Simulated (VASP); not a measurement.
CuF:

```
CELL_PARAMETERS angstrom
2.47101 0.00000 0.00000
0.00000 2.47101 0.00000
0.00000 0.00000 3.41650
ATOMIC_POSITIONS crystal
Cu 0.00000 0.00000 0.00000
F 0.50000 0.50000 0.50000
```

The cell was built by a generator and needn't be a form met in nature.

```yaml
Program: VASP 6.6.1
Task: relaxation of cell and atoms
Functional: r2SCAN
Potentials_or_basis: VASP PAW PBE potentials, release 64 (Cu, F)
Cutoff: 600 eV
k_mesh: 11 × 11 × 8
Occupations: gaussian, width 0.05 eV
Spin: no spin polarisation
```

At the start: pressure -2.2 GPa; volume 10.43 Å³/atom.

Where does the relaxation end?

Over 11 steps the energy falls by 129.3 meV/atom and the volume is 10.27 Å³/atom (-1.6 %); space group Pm-3m (No. 221, to 0.05 Å).

Step by step:
```csv
step,energy change (eV),largest force (eV/Å),pressure (GPa),volume (Å³)
1,0.0000,0.0000,-2.15,20.86
2,-0.1464,0.0000,0.42,20.39
3,-0.2080,0.0000,3.82,19.91
4,-0.1901,0.0000,13.45,18.74
5,-0.2391,0.0000,1.75,20.20
6,-0.2407,0.0000,3.34,19.98
7,-0.2522,0.0000,1.68,20.22
8,-0.2581,0.0000,-0.11,20.53
9,-0.2584,0.0000,-0.53,20.61
10,-0.2584,0.0000,-0.61,20.62
11,-0.2587,0.0000,-0.06,20.53
```

Final structure:
```
Cu F
1.0
     2.73303    0.00000    0.00000
     0.00000    2.73303    0.00000
     0.00000    0.00000    2.74887
Cu F
1 1
Direct
  0.00000 0.00000 0.00000
  0.50000 0.50000 0.50000
```

Caveat: the PAW data sets were made with another functional, which shifts forces and pressure a little; the run has no spin polarisation.

Time and hardware: the r2SCAN cell relaxation behind this (2 atoms in its input) took 19 min of wall time on one MPI rank of Intel Xeon Platinum 8259CL (Skylake/Cascade Lake). Launch command: `mpirun -np 1 vasp_std > vasp.out`. The host was shared with other jobs.
